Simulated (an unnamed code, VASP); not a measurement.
# In2Se in two plane-wave programs, part 2 of 2

One calculation is typed for both programs; each brings its own data sets. How far apart do they land? The cell is generated by rule, not measured, and may not be a known phase. The cell is taken from a series of runs on this material, whose earlier steps may have relaxed, scaled, displaced or heated it; both programs get it as it stands.

VASP 6.6.1 and the unnamed code.

So far: Set-up; VASP: relaxation of cell and atoms, PBEsol.

The structure was built from a prototype and need not be the compound's stable phase.

### 3. The unnamed code: relaxation of cell and atoms, PBEsol

Level of this step: the unnamed code beside VASP: Kohn-Sham DFT, plane waves, PBEsol (unnamed code).

The unnamed code runs on its default PAW (the set named soft_2) files.

The same cell, functional, mesh and smearing now go to the unnamed code, which takes its cutoff from its data sets.

The input, input.yaml:

```yaml
crystal:
  lattice:
    - [6.2404780231, 0.0, 0.0]
    - [0.0, 6.2404780231, 0.0]
    - [0.0, 0.0, 5.2228644662]
  atoms:
    - { symbol: Se, position: [0.0, 0.0, 0.5] }
    - { symbol: Se, position: [0.5, 0.5, 0.0] }
    - { symbol: In, position: [0.1807510607, 0.1807510607, 0.0] }
    - { symbol: In, position: [0.6807510607, 0.3192489393, 0.5] }
    - { symbol: In, position: [0.3192489393, 0.6807510607, 0.5] }
    - { symbol: In, position: [0.8192489393, 0.8192489393, 0.0] }
kpoints:
  mp_grid: { grid: [6, 6, 8] }
hamiltonian:
  xc: pbesol
scf:
  occupations: { method: methfessel_paxton, width: 0.2 }
output:
  forces: true
  stress: true
  eigenvalues: true
relax:
  adjacent_minimum: "off"
  f_tol: 0.001
  max_steps: 60
  cell: { stress_tol: 0.01 }
```

On the command line:

```sh
dft run input.yaml --threads 8 --pin off --max-ram 14336MiB --backend cpu --events-out ev --progress --plain --runs-dir out
```

Numbers of over 12 decimals in the logs are rounded to 6 here.

Log:

```text
Engine: dft, aarch64-unknown-linux-gnu
Pseudopotentials: kind: paw
Pseudopotential: Se, paw, valence charge 16, recommended cutoff 420 eV (normal), Se.paw
Pseudopotential: In, paw, valence charge 13, recommended cutoff 420 eV (normal), In.paw
Functional definition: PBEsol
  exchange = pbesol_x
  correlation = pbesol_c
Crystal: 6 atoms, lattice volume = 203.397 Å³
Basis set: ecut = 420 eV, 3989 PW (Γ), exchange–correlation on 90×90×72 points (8 copies of the dense FFT grid, shifted against one another)
Bands: 51, of which v1, the nominal top of the filled ones, is band 42 counted from 1 (41 counted from 0)
Symmetry: 16 space group operations
Space group: P42/mnm (ITA 136), of the structure as read, at distance tolerance 5.9e-5 Å
k-points: 50 of 288
Non-local potential: Se, projectors of the file, l = 0: 2, l = 1: 2, l = 2: 3, l = 3: 1
Non-local potential: In, projectors of the file, l = 0: 2, l = 1: 2, l = 2: 2, l = 3: 2
PAW form: soft (Blöchl's): semilocal exchange-correlation on the pseudo side does not see the compensation charge
PAW frozen core: Se, regenerated for the run's functional, and the local potential with it (the file was generated under x = pbe(κ = 0.804, μ = 0.219515), c = pbe(β = 0.066725))
PAW frozen core: In, regenerated for the run's functional, and the local potential with it (the file was generated under x = pbe(κ = 0.804, μ = 0.219515), c = pbe(β = 0.066725))
PAW one-centre angular grid: Se, 590 points (default); XC on 64 Gauss nodes
PAW one-centre angular grid: In, 590 points (default); XC on 64 Gauss nodes
Initial density: superposition of atomic densities (neutral atoms: chi_scale 0, normalization atom), corrected by the library's trained network
Initial wavefunctions: pseudopotential atomic-orbital guess
Functional: x = pbesol(κ = 0.804, μ = 0.123457), c = pbesol(β = 0.046)
SCF iter   1: F=—  HF=-32949.266636 eV  |F-HF|=—  |Δ(HF+E_count)|=         —  Δρ=3.84e-3  dr2=3.73e-2  ethr=1.77e-3  ⟨swp⟩=7.0  Hψ=9895  notcnv=0
preconditioner: auto → Kerker (q_TF=auto, 2.354 Å⁻¹)  [metal: Δε(μ)=0.007 eV  Ē_g=13.306 eV  σ=0.200 eV  W_gap=0.03  n_scr=46 (ndim 8)  ℏωp=20.8 eV  f_vac=0.007  D(μ)=3.24/eV (n_scr^D=18)]
SCF iter   2: F=—  HF=-32949.255895 eV  |F-HF|=—  |Δ(HF+E_count)|=   1.07e-2  S|Δr|=    0.00e0  Δρ=1.91e-3  dr2=8.46e-3  ethr=4.44e-5  ⟨swp⟩=1.9  Hψ=4377  notcnv=0
SCF iter   3: F=—  HF=-32949.254311 eV  |F-HF|=—  |Δ(HF+E_count)|=   1.58e-3  S|Δr|=    0.00e0  Δρ=6.13e-4  dr2=1.54e-3  ethr=1.01e-5  ⟨swp⟩=2.6  Hψ=4625  notcnv=0
SCF iter   4: F=—  HF=-32949.254152 eV  |F-HF|=—  |Δ(HF+E_count)|=   1.58e-4  S|Δr|=    0.00e0  Δρ=2.85e-4  dr2=4.77e-4  ethr=1.83e-6  ⟨swp⟩=2.7  Hψ=4123  notcnv=0
SCF iter   5: F=—  HF=-32949.254124 eV  |F-HF|=—  |Δ(HF+E_count)|=   2.84e-5  S|Δr|=    0.00e0  Δρ=1.00e-4  dr2=5.41e-5  ethr=5.68e-7  ⟨swp⟩=2.0  Hψ=2858  notcnv=0
SCF iter   6: F=—  HF=-32949.254120 eV  |F-HF|=—  |Δ(HF+E_count)|=   4.08e-6  S|Δr|=    0.00e0  Δρ=3.06e-5  dr2=2.88e-6  ethr=6.44e-8  ⟨swp⟩=2.0  Hψ=2960  notcnv=0
SCF iter   7: F=—  HF=-32949.254121 eV  |F-HF|=—  |Δ(HF+E_count)|=   1.14e-6  S|Δr|=    0.00e0  Δρ=1.17e-5  dr2=2.89e-7  ethr=3.43e-9  ⟨swp⟩=2.0  Hψ=4062  notcnv=0
SCF iter   8: F=-32949.254121 eV  HF=-32949.254121 eV  |F-HF|=9.00e-9  |Δ(HF+E_count)|=   3.10e-8  S|Δr|=    0.00e0  Δρ=3.39e-6  dr2=2.77e-8  ethr=1.19e-10  ⟨swp⟩=9.2  Hψ=10404  notcnv=0
SCF 1 converged in 8 iterations: F = -32949.254121 eV  dr2 = 2.77e-8
  greatest PAW one-centre occupation: 1.000 electrons in one spin orbital (limit 2), on the Se atom at site 1 (counted from 0), in its partial waves of l = 2
relax step   1: F+E_penalty+E_count = -32949.25412094 eV  Δ(F+E_penalty+E_count) = +0.000e0 eV  max|allowed force component| = 4.277e-3 eV/Å  Δτ_max = 0.0000 Å  P = -0.096 GPa  Ω = 203.397 Å³  (8 SCF iters, dr2 threshold 1.00e-7 eV, accepted)
[...]
relax step   9: F+E_penalty+E_count = -32949.25617928 eV  Δ(F+E_penalty+E_count) = +3.186e-7 eV  max|allowed force component| = 4.125e-5 eV/Å  Δτ_max = 0.0008 Å  P = -0.000 GPa  Ω = 202.190 Å³  energy of the carried Pulay correction = +1.769e-4 eV  (7 SCF iters, accepted)
[...]
relax step  10: F+E_penalty+E_count = -32949.25602227 eV  Δ(F+E_penalty+E_count) = +1.570e-4 eV  max|allowed force component| = 7.980e-5 eV/Å  Δτ_max = 0.0000 Å  P = -0.002 GPa  Ω = 202.190 Å³  stress off target by 2.39e-3 GPa  SCF on the basis re-selected at this cell (its energy is not comparable with the rows above)  (8 SCF iters)
basis re-selected at this cell: Δ(F+E_penalty+E_count) = +1.570e-4 eV, ΔP = -0.002 GPa vs the last step (what re-selecting the basis moved, of the pressure what is left beyond the Pulay correction that the steps carried, after the strain that the cell walked since its last selection, with what the two solves' SCF thresholds leave and, on support functions, any second-order correction that the steps lacked; it is no m [...]
SCF converged after 8 iterations
Stability not checked: this state was not tested for a lower state beside it, because cold or Methfessel-Paxton smearing, or corrected tetrahedra, fill the levels in a way that the test cannot read (fill_not_monotonic; see scf.lower_state_search)
Free energy (F): -32949.256022 eV
Harris-Foulkes:  -32949.256022 eV  (|F-HF|=7.28e-12)
Internal energy: -32949.249312 eV  (E = F + TS)
E sigma→0 (E₀):  -32949.254345 eV
Entropy (-TS):   -0.006711 eV (-1.118 meV/atom)
Fermi energy:    6.480918 eV
--- Per-component energies (eV) ---
  E_band       = -1112.656980
  E_kinetic    = 1196.187379
  E_local      = -11051.230091  (includes V_loc(G=0)·N_el)
  E_nonlocal   = 284.851114
  E_hartree    = 4900.772719
  E_xc         = -1060.971666
  E_vxc        = -594.490548  (∫ρ·V_xc dr)
  E_paw        = -20055.449410  (= ΣΔE_a)
  E_vpaw       = -749.519195  (= ΣTr[D̂ρ^β])
  E_aug_tail   = -0.001077  (compensation charges beyond the density's cutoff)
  E_ewald      = -7166.368790
  E_core_change = 2.960511  (= ΣΔE_core)
  E_smearing   = -0.006711  (= −TS)
  E_closure    = -0.000000  (closes the sum)
  Σ components = -32949.256022   (vs F -32949.256022, Δ=0.00e0)
--- Forces (eV/Å), atoms counted from 1 ---
  atom   1  Se     0.00000000    -0.00000000     0.00000000
  atom   2  Se     0.00000000    -0.00000000     0.00000000
  atom   3  In     0.00007980     0.00007980    -0.00000000
  atom   4  In     0.00007980    -0.00007980     0.00000000
  atom   5  In    -0.00007980     0.00007980    -0.00000000
  atom   6  In    -0.00007980    -0.00007980     0.00000000
  max |Σ_I F_I| component: 6.61e-18 eV/Å
--- Stress (GPa, compression-positive) ---
       -0.001266      -0.000000      -0.000000
       -0.000000      -0.001266      -0.000000
       -0.000000      -0.000000      -0.002394
  P = ⅓ Tr σ = -0.0016 GPa (-0.016 kbar)
--- Band table (eV; the first three rows and the last of 50) ---
  k-point 0: bands = [... 38 lower, 3.5138, 3.5855, 5.4247, 7.2167, 7.2845, 7.2845, 7.4846, 8.6565, ... 5 higher]
  k-point 1: bands = [... 38 lower, 3.6640, 3.8698, 5.5233, 6.7499, 6.7499, 7.3371, 7.7216, 8.5092, ... 5 higher]
  k-point 2: bands = [... 38 lower, 4.4280, 4.7650, 5.8174, 6.0443, 6.0443, 7.6987, 8.1135, 8.1135, ... 5 higher]
  k-point 49: bands = [... 38 lower, 5.5689, 5.5689, 5.8539, 5.8539, 7.0491, 7.0491, 8.4457, 8.4457, ... 5 higher]
--- Relaxed structure (9 steps of the walk, 9 accepted, 1 SCFs on fresh bases) ---
  F+E_penalty+E_count = -32949.25602227 eV   max|allowed force component| = 7.980e-5 eV/Å   (the final SCF, on the basis selected at the relaxed cell)
  cell:  # Å, volume = 202.1904 Å³
    - [6.326171, 0, 0]
    - [0, 6.326171, 0]
    - [0, 0, 5.052180]
  atoms:
    - { symbol: Se, position: [0, 0, 0.500000] }
    - { symbol: Se, position: [0.5, 0.5, 0] }
    - { symbol: In, position: [0.184280, 0.184280, 0] }
    - { symbol: In, position: [0.684280, 0.315720, 0.500000] }
    - { symbol: In, position: [0.315720, 0.684280, 0.500000] }
    - { symbol: In, position: [0.815720, 0.815720, 0] }
```

Run time: 36 s. Hardware: 8 threads of Arm Neoverse V2, shared host; peak memory 1 GiB.

### 4. Differences

Known differences besides the potentials themselves: the data sets hold 84 valence electrons in the unnamed code (on its default PAW (the set named soft_2) files) and 64 in VASP; the cutoff is 420 eV in the unnamed code and 500 eV in VASP; the unnamed code makes its cores anew for this functional, VASP keeps those of its PBE data sets; the unnamed code adds a Pulay correction to the stress that steers its cell, VASP none. Total energies have different zeros and are not compared.

The two programs side by side:

| quantity | unnamed code | VASP | difference |
| --- | --- | --- | --- |
| volume (Å³) | 202.19 | 202.03 | +0.08 % |
| edge a after relaxation, in the typed setting (Å) | 6.326 | 6.290 | +0.57 % |
| edge c after relaxation, in the typed setting (Å) | 5.052 | 5.106 | -1.05 % |

### 5. Outcome

- difference in edge c after relaxation, in the typed setting (relaxation of cell and atoms, PBEsol): -1.0 %

In words: The difference in edge c after relaxation, in the typed setting is -1.0 % (relaxation of cell and atoms, PBEsol), within the 1.2 % picked in this series as the mark of a large difference, as far as the stopping tolerances let one tell. The data sets hold unlike numbers of valence electrons (84 in the unnamed code and 64 in VASP), so part of the differences may come from the potentials. VASP runs on this material, other cells and data sets included, that failed, so that no pair exists: relaxation of cell and atoms, PBEsol (timeout). Such differences can come from data sets, numerical settings and the points named under the comparisons, not from the functional's error against experiment.

[Lines on the potential files, build, host, timing and source positions are cut from VASP's logs without a mark.]

[Logs are printed without paths, hosts, clocks, repeated set-up lines and the standing remarks that a program may print on its own settings, such as how far it seeks lower states.]

[Hosts, paths, dates, database ids (printed as entryN), source tags and the programs' standing remarks are cut or masked in the printed files.]

[VASP runs that did not converge can be left out without a line of their own.]
